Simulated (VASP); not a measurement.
```xyz
4
Lattice="1.2750 -2.2084 0.0000 1.2750 2.2084 0.0000 0.0000 0.0000 4.2200" Properties=species:S:1:pos:R:3 pbc="T T T"
B      1.2750    -0.7361     2.1100
B      1.2750     0.7361     0.0000
N      1.2750    -0.7361     3.6925
N      1.2750     0.7361     1.5825
```

The base run (VASP): PBE GGA, plane waves, VASP's PBE PAW potentials (set 64). Numerical set-up: 520 eV cut-off, 11×11×6 Γ-centred mesh, Gaussian smearing of 0.050 eV, potentials B N.

One setting is varied; ΔE counts from the most expensive setting. The base run took about 7 core-seconds. The timings are rough (shared machines, no repeats); factors under 2 mean little.

Pressures at a finite cut-off, here 520 eV, hold a Pulay part, which wasn't tested here.

```tsv
setting	cost over the base run	electronic steps	ΔE (meV/atom)	pressure (GPa)
KGAMMA = .TRUE., KSPACING = 0.8, KPOINTS file removed	about 1/3	13	19.4	2.48
KGAMMA = .TRUE., KSPACING = 0.6, KPOINTS file removed	about 1/3	13	5.0	2.08
KGAMMA = .TRUE., KSPACING = 0.3, KPOINTS file removed	within a factor of 2	13	0.0	1.99
base run	reference	13	0.0	1.99
KGAMMA = .FALSE., KSPACING = 0.2, KPOINTS file removed	within a factor of 2	13	0.0	1.99
KGAMMA = .FALSE., KSPACING = 0.16, KPOINTS file removed	about 6 times	13	0.0	1.99
```

Left out are runs that failed, have no time on record or changed the cell.

The compound is BN in the wurtzite structure, a metastable high-pressure form. The cell was not relaxed at this level.
